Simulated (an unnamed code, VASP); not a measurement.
**As2PN (CuAu-ordered zincblende type (invented)) in two plane-wave programs**

Wanted: the spread between two codes on one cell, functional and k mesh. The cell is generated by rule, not measured, and may not be a known phase. The two relaxations start from unlike cells of this crystal (the structure described is the unnamed code's start), so only their ends are compared.

Method: plane waves, with VASP 6.6.1 beside it; PBEsol, in the unnamed code.

**1. The starting structure**

It takes space group P-4m2 (No. 115, tetragonal). Conventional cell: a = 3.446 Å, b = 3.446 Å, c = 4.873 Å, α = 90.00°, β = 90.00°, γ = 90.00°. N has 4 As at 2.11 Å nearest. Nearest to P lie 4 As at 2.11 Å. Nearest to As lie 2 N at 2.11 Å and 2 P at 2.11 Å. Farther neighbours and most contacts between anions are not listed.

As a file:

```cif
data_structure
_symmetry_space_group_name_H-M 'P 1'
_symmetry_Int_Tables_number 1
_cell_length_a 3.4456
_cell_length_b 3.4456
_cell_length_c 4.8728
_cell_angle_alpha 90.000
_cell_angle_beta 90.000
_cell_angle_gamma 90.000
_cell_volume 57.85
loop_
_atom_site_label
_atom_site_type_symbol
_atom_site_fract_x
_atom_site_fract_y
_atom_site_fract_z
_atom_site_occupancy
N1 N 0.00000 0.00000 0.00000 1
P2 P 0.50000 0.50000 0.50000 1
As3 As 0.00000 0.50000 0.25000 1
As4 As 0.50000 0.00000 0.75000 1
```

**2. The unnamed code: relaxation of cell and atoms, PBEsol**

The unnamed code runs on its default PAW (the set named soft_2) files.

The relaxed volume is the usual yardstick between codes: in a stiff, nearly cubic crystal its relative difference is about their pressure difference at one cell divided by the bulk modulus.

File input.yaml:

```yaml
crystal:
  lattice:
    - [3.44562, 0.0, 0.0]
    - [0.0, 3.44562, 0.0]
    - [0.0, 0.0, 4.87284]
  atoms:
    - { symbol: "N", position: [0.0, 0.0, 0.0] }
    - { symbol: P, position: [0.5, 0.5, 0.5] }
    - { symbol: As, position: [0.0, 0.5, 0.25] }
    - { symbol: As, position: [0.5, 0.0, 0.75] }
kpoints:
  mp_grid: { grid: [6, 6, 4] }
hamiltonian:
  xc: pbesol
scf:
  occupations: { method: gaussian, width: 0.1 }
output:
  forces: true
  stress: true
  eigenvalues: true
relax:
  adjacent_minimum: "off"
  f_tol: 0.05
  max_steps: 80
  cell: { stress_tol: 0.5 }
```

Started as:

```bash
$ dft run input.yaml --threads 2 --pin off --max-ram 5120MiB --backend cpu --events-out ev --progress --plain --runs-dir out
```

Numbers of over 12 decimals in the logs are rounded to 6 here.

Log:

```text
The last accepted step is kept in <dir> (removed where the run ends without a failure and the disk answers)
Engine: dft, aarch64-unknown-linux-gnu
Pseudopotentials: kind: paw
Pseudopotential: N, paw, valence charge 5, recommended cutoff 420 eV (normal), N.paw
Pseudopotential: P, paw, valence charge 5, recommended cutoff 420 eV (normal), P.paw
Pseudopotential: As, paw, valence charge 15, recommended cutoff 420 eV (normal), As.paw
Functional definition: PBEsol
  exchange = pbesol_x
  correlation = pbesol_c
Crystal: 4 atoms, lattice volume = 57.852 Å³
Basis set: ecut = 420 eV, 1125 PW (Γ), exchange–correlation on 48×48×72 points (8 copies of the dense FFT grid, shifted against one another)
Bands: 24, of which v1, the nominal top of the filled ones, is band 20 counted from 1 (19 counted from 0)
Symmetry: 8 space group operations
Space group: P-4m2 (ITA 115), of the structure as read, at distance tolerance 3.9e-5 Å
k-points: 30 of 144 (time reversal used)
Non-local potential: N, projectors of the file, l = 0: 2, l = 1: 2, l = 2: 1
Non-local potential: P, projectors of the file, l = 0: 2, l = 1: 2, l = 2: 2
Non-local potential: As, projectors of the file, l = 0: 2, l = 1: 2, l = 2: 3, l = 3: 1
PAW form: soft (Blöchl's): semilocal exchange-correlation on the pseudo side does not see the compensation charge
PAW frozen core: N, regenerated for the run's functional, and the local potential with it (the file was generated under x = pbe(κ = 0.804, μ = 0.219515), c = pbe(β = 0.066725))
PAW frozen core: P, regenerated for the run's functional, and the local potential with it (the file was generated under x = pbe(κ = 0.804, μ = 0.219515), c = pbe(β = 0.066725))
PAW frozen core: As, regenerated for the run's functional, and the local potential with it (the file was generated under x = pbe(κ = 0.804, μ = 0.219515), c = pbe(β = 0.066725))
PAW one-centre angular grid: N, 110 points (default); XC on 64 Gauss nodes
PAW one-centre angular grid: P, 110 points (default); XC on 64 Gauss nodes
PAW one-centre angular grid: As, 590 points (default); XC on 64 Gauss nodes
Initial density: superposition of atomic densities (neutral atoms: chi_scale 0, normalization atom), corrected by the library's trained network
Initial wavefunctions: pseudopotential atomic-orbital guess
Functional: x = pbesol(κ = 0.804, μ = 0.123457), c = pbesol(β = 0.046)
SCF iter   1: F=—  HF=-10739.077280 eV  |F-HF|=—  |Δ(HF+E_count)|=         —  Δρ=1.50e-2  dr2=1.67e-1  ethr=1.77e-3  ⟨swp⟩=6.1  Hψ=3409  notcnv=0
preconditioner: auto → Kerker (q_TF=auto, 2.566 Å⁻¹)  [metal: Δε(μ)=0.057 eV  Ē_g=10.162 eV  σ=0.100 eV  W_gap=0.29  n_scr=14 (ndim 8)  ℏωp=21.8 eV  f_vac=0.000  D(μ)=2.82/eV (n_scr^D=28)]
SCF iter   2: F=—  HF=-10739.052778 eV  |F-HF|=—  |Δ(HF+E_count)|=   2.45e-2  Δρ=7.81e-3  dr2=5.11e-2  ethr=4.18e-4  ⟨swp⟩=1.9  Hψ=1029  notcnv=0
SCF iter   3: F=—  HF=-10739.043129 eV  |F-HF|=—  |Δ(HF+E_count)|=   9.65e-3  Δρ=1.32e-3  dr2=9.07e-4  ethr=1.28e-4  ⟨swp⟩=2.0  Hψ=972  notcnv=0
SCF iter   4: F=—  HF=-10739.042991 eV  |F-HF|=—  |Δ(HF+E_count)|=   1.38e-4  Δρ=4.43e-4  dr2=1.67e-4  ethr=2.27e-6  ⟨swp⟩=2.2  Hψ=1024  notcnv=0
SCF iter   5: F=—  HF=-10739.042982 eV  |F-HF|=—  |Δ(HF+E_count)|=   8.79e-6  Δρ=1.30e-4  dr2=1.15e-5  ethr=4.17e-7  ⟨swp⟩=2.7  Hψ=1391  notcnv=0
SCF iter   6: F=—  HF=-10739.043003 eV  |F-HF|=—  |Δ(HF+E_count)|=   2.10e-5  Δρ=5.50e-5  dr2=2.29e-6  ethr=2.88e-8  ⟨swp⟩=2.0  Hψ=1327  notcnv=0
SCF iter   7: F=—  HF=-10739.043003 eV  |F-HF|=—  |Δ(HF+E_count)|=   8.40e-7  Δρ=1.48e-5  dr2=1.49e-7  ethr=5.73e-9  ⟨swp⟩=2.0  Hψ=1331  notcnv=0
SCF iter   8: F=-10739.043003 eV  HF=-10739.043003 eV  |F-HF|=1.38e-8  |Δ(HF+E_count)|=   3.23e-8  Δρ=4.16e-6  dr2=2.06e-8  ethr=2.50e-10  ⟨swp⟩=7.0  Hψ=3451  notcnv=0
SCF 1 converged in 8 iterations: F = -10739.043003 eV  dr2 = 2.06e-8
  greatest PAW one-centre occupation: 1.000 electrons in one spin orbital (limit 2), on the As atom at site 3 (counted from 0), in its partial waves of l = 2
relax step   1: F+E_penalty+E_count = -10739.04300251 eV  Δ(F+E_penalty+E_count) = +0.000e0 eV  max|allowed force component| = 4.026e0 eV/Å  Δτ_max = 0.0000 Å  P = +32.812 GPa  Ω = 57.852 Å³  (8 SCF iters, dr2 threshold 1.00e-7 eV, accepted)
[...]
relax step   8: F+E_penalty+E_count = -10741.75103715 eV  Δ(F+E_penalty+E_count) = -5.513e-2 eV  max|allowed force component| = 1.567e-2 eV/Å  Δτ_max = 0.0000 Å  P = +1.058 GPa  Ω = 72.334 Å³  stress off target by 1.22e0 GPa  SCF on the basis re-selected at this cell (its energy is not comparable with the rows above)  (6 SCF iters)
[...]
relax step   9: F+E_penalty+E_count = -10741.75321322 eV  Δ(F+E_penalty+E_count) = -2.176e-3 eV  max|allowed force component| = 1.455e-3 eV/Å  Δτ_max = 0.0029 Å  P = +0.420 GPa  Ω = 72.912 Å³  energy of the carried Pulay correction = -5.381e-4 eV  (6 SCF iters, dr2 threshold 4.00e-7 eV, accepted)
[...]
relax step  10: F+E_penalty+E_count = -10741.75381177 eV  Δ(F+E_penalty+E_count) = -5.985e-4 eV  max|allowed force component| = 1.454e-3 eV/Å  Δτ_max = 0.0000 Å  P = +0.420 GPa  Ω = 72.912 Å³  stress off target by 4.35e-1 GPa  SCF on the basis re-selected at this cell (its energy is not comparable with the rows above)  (6 SCF iters)
basis re-selected at this cell: Δ(F+E_penalty+E_count) = -5.985e-4 eV, ΔP = +0.000 GPa vs the last step (what re-selecting the basis moved, of the pressure what is left beyond the Pulay correction that the steps carried, after the strain that the cell walked since its last selection, with what the two solves' SCF thresholds leave and, on support functions, any second-order correction that the steps lacked; it is no m [...]
SCF converged after 6 iterations
Free energy (F): -10741.753812 eV
Harris-Foulkes:  -10741.753812 eV  (|F-HF|=0.00e0)
Internal energy: -10741.746669 eV  (E = F + TS)
E sigma→0 (E₀):  -10741.750241 eV
Entropy (-TS):   -0.007143 eV (-1.786 meV/atom)
Fermi energy:    8.973408 eV
--- Per-component energies (eV) ---
  E_band       = -512.303999
  E_kinetic    = 398.847659
  E_local      = -4231.599339  (includes V_loc(G=0)·N_el)
  E_nonlocal   = -1255.369104
  E_hartree    = 2214.583720
  E_xc         = -275.898149
  E_vxc        = -292.343663  (∫ρ·V_xc dr)
  E_paw        = -4259.946774  (= ΣΔE_a)
  E_vpaw       = 438.992862  (= ΣTr[D̂ρ^β])
  E_aug_tail   = 0.000104  (compensation charges beyond the density's cutoff)
  E_ewald      = -3334.371839
  E_core_change = 2.007052  (= ΣΔE_core)
  E_smearing   = -0.007143  (= −TS)
  E_closure    = 0.000000  (closes the sum)
  Σ components = -10741.753812   (vs F -10741.753812, Δ=0.00e0)
--- Forces (eV/Å), atoms counted from 1 ---
  atom   1  N     -0.00000000     0.00000000     0.00000000
  atom   2  P     -0.00000000     0.00000000    -0.00000000
  atom   3  As     0.00000000    -0.00000000    -0.00145353
  atom   4  As     0.00000000    -0.00000000     0.00145353
  max |Σ_I F_I| component: 1.04e-15 eV/Å
--- Stress (GPa, compression-positive) ---
        0.434641       0.000000       0.000000
        0.000000       0.434641       0.000000
        0.000000       0.000000       0.391968
  P = ⅓ Tr σ = 0.4204 GPa (4.204 kbar)
--- Band table (eV; the first three rows and the last of 30) ---
  k-point 0: bands = [... 16 lower, 6.0636, 7.2903, 7.2903, 7.5899, 8.7554, 10.2794, 10.2794, 11.1002]
  k-point 1: bands = [... 16 lower, 6.5896, 6.9374, 6.9374, 7.5787, 9.1367, 10.9122, 10.9244, 10.9244]
  k-point 2: bands = [... 16 lower, 6.6446, 6.6446, 7.1145, 7.3637, 9.8731, 10.5846, 11.6865, 11.6865]
  k-point 29: bands = [... 16 lower, 3.2076, 3.2076, 9.4149, 9.4149, 10.4711, 10.8064, 11.2127, 11.3049]
--- Relaxed structure (8 steps of the walk, 8 accepted, 2 SCFs on fresh bases) ---
  F+E_penalty+E_count = -10741.75381177 eV   max|allowed force component| = 1.454e-3 eV/Å   (the final SCF, on the basis selected at the relaxed cell)
  cell:  # Å, volume = 72.9118 Å³
    - [3.633015, 0, 0]
    - [0, 3.633015, 0.0]
    - [0, 0.0, 5.524128]
  atoms:
    - { symbol: N, position: [0, 0, 4.894978656118628e-19] }
    - { symbol: P, position: [0.5, 0.5, 0.5] }
    - { symbol: As, position: [0, 0.5, 0.182182] }
    - { symbol: As, position: [0.5, 0, 0.817818] }
```

The job ended after 23 s (2 threads of Arm Neoverse V2, shared host; peak memory 0.39 GiB).

**3. VASP: relaxation of cell and atoms, PBEsol**

Its own start cell and the same functional, mesh and smearing now go to VASP, with its own data sets.

Lines of VASP's logs that name or quote its potential files are left out.

File INCAR:

```
SYSTEM = As2PN
PREC = Accurate
ENCUT = 600
EDIFF = 1E-07
NELM = 120
ISMEAR = 0
SIGMA = 0.1
LREAL = .FALSE.
ALGO = Normal
GGA = PS
NBANDS = 16
LORBIT = 11
LWAVE = .FALSE.
LCHARG = .FALSE.
ISIF = 3
IBRION = 2
NSW = 80
EDIFFG = -0.005
LASPH = .TRUE.
GGA_COMPAT = .FALSE.
NELMIN = 4
KPAR = 2
```

File POSCAR:

```
As2PN
1.0
    4.1238198637      0.0000000000      0.0000000000
    0.0000000000      4.1238198637      0.0000000000
    0.0000000000      0.0000000000      3.6144588438
N P As
1 1 2
Direct
    0.0000000000      0.0000000000      0.0000000000
    0.5000000000      0.5000000000      0.5000000000
    0.0000000000      0.5000000000      0.1260369287
    0.5000000000      0.0000000000      0.8739630713
```

File KPOINTS:

```
Automatic mesh
0
Gamma
6 6 4
0 0 0
```

Potentials, in the order of the species: N, P and As (PBE family, release 64).

Started as:

```bash
$ mpirun -np 2 vasp_std
```

Log:

```text
[banner, memory and clock lines left out]
running    2 mpi-ranks, on    1 nodes
 distrk:  each k-point on    1 cores,    2 groups
 distr:  one band on    1 cores,    1 groups

 POSCAR found type information on POSCAR N P As
 POSCAR found :  3 types and       4 ions
|                                                                             |
|               ----> ADVICE to this user running VASP <----                  |
|                                                                             |
|     You enforced a specific xc type in the INCAR file but a different       |
|     [... a line on the potential file left out ...]
|     I HOPE YOU KNOW WHAT YOU ARE DOING!                                     |
|                                                                             |

 LDA part: xc-table for (Slater+PW92), standard interpolation
 POSCAR, INCAR and KPOINTS ok, starting setup
 FFT: planning ... GRIDC
 FFT: planning ... GRID_SOFT
 FFT: planning ... GRID
 WAVECAR not read
 entering main loop
       N       E                     dE             d eps       ncg     rms          rms(c)
DAV:   1     0.678462894681E+02    0.67846E+02   -0.94478E+03   960   0.123E+03
DAV:   2    -0.192403446696E+02   -0.87087E+02   -0.84293E+02  1304   0.189E+02
DAV:   3    -0.235817096461E+02   -0.43414E+01   -0.42940E+01  1296   0.454E+01
DAV:   4    -0.236168780270E+02   -0.35168E-01   -0.35130E-01  1152   0.428E+00
DAV:   5    -0.236173059590E+02   -0.42793E-03   -0.42790E-03  1272   0.434E-01    0.978E+00
DAV:   6    -0.225413830781E+02    0.10759E+01   -0.11516E+01  1320   0.265E+01    0.605E+00
DAV:   7    -0.220787669023E+02    0.46262E+00   -0.29826E+00  1256   0.104E+01    0.343E+00
DAV:   8    -0.220756068916E+02    0.31600E-02   -0.40205E-01  1192   0.416E+00    0.118E+00
DAV:   9    -0.220658338679E+02    0.97730E-02   -0.33903E-02  1168   0.133E+00    0.255E-01
DAV:  10    -0.220661874502E+02   -0.35358E-03   -0.39028E-03  1064   0.432E-01    0.120E-01
DAV:  11    -0.220661674031E+02    0.20047E-04   -0.11991E-04  1224   0.782E-02    0.373E-02
DAV:  12    -0.220661638341E+02    0.35690E-05   -0.47775E-05  1296   0.517E-02    0.631E-03
DAV:  13    -0.220661644255E+02   -0.59147E-06   -0.71769E-06  1032   0.186E-02    0.505E-03
DAV:  14    -0.220661641505E+02    0.27504E-06   -0.63277E-07  1200   0.546E-03    0.102E-03
DAV:  15    -0.220661641403E+02    0.10207E-07   -0.74299E-08   544   0.195E-03
   1 F= -.22066164E+02 E0= -.22058924E+02  d E =-.220662E+02
[...]
2 F= -.22066202E+02 E0= -.22059023E+02  d E =-.379963E-04
[...]
3 F= -.22066211E+02 E0= -.22059013E+02  d E =-.470853E-04
[...]
4 F= -.22066211E+02 E0= -.22059014E+02  d E =-.471275E-04
 curvature:  -0.36 expect dE=-0.323E-05 dE for cont linesearch -0.445E-12
 trial: gam= 0.06581 g(F)=  0.928E-06 g(S)=  0.815E-05 ort = 0.131E-07 (trialstep = 0.941E+00)
 search vector abs. value=  0.968E-05
 bond charge predicted
       N       E                     dE             d eps       ncg     rms          rms(c)
DAV:   1    -0.220662271748E+02   -0.15898E-04   -0.36514E-04  1016   0.123E-01    0.171E-02
DAV:   2    -0.220662201697E+02    0.70051E-05   -0.41207E-05  1248   0.478E-02    0.717E-03
DAV:   3    -0.220662187417E+02    0.14279E-05   -0.50572E-06  1208   0.165E-02    0.378E-03
DAV:   4    -0.220662182950E+02    0.44674E-06   -0.23442E-06  1208   0.854E-03    0.137E-03
DAV:   5    -0.220662182977E+02   -0.27369E-08   -0.10831E-07   552   0.260E-03
   5 F= -.22066218E+02 E0= -.22059059E+02  d E =-.702997E-05
 trial-energy change:   -0.000007  1 .order   -0.000007   -0.000009   -0.000005
 step:   2.5860(harm=  2.5860)  dis= 0.00039  next Energy=   -22.066223 (dE=-0.117E-04)
 reached required accuracy - stopping structural energy minimisation
```

Hardware: 2 MPI ranks of Intel Xeon Platinum 8375C at 2.90GHz (Ice Lake), shared host.

[end of part 1 of 2]

[Lines on the potential files, build, host, timing and source positions are cut from VASP's logs without a mark.]

[Logs are printed without paths, hosts, clocks, repeated set-up lines and the standing remarks that a program may print on its own settings, such as how far it seeks lower states.]

[Hosts, paths, dates, database ids (printed as entryN), source tags and the programs' standing remarks are cut or masked in the printed files.]

[VASP runs that did not converge can be left out without a line of their own.]
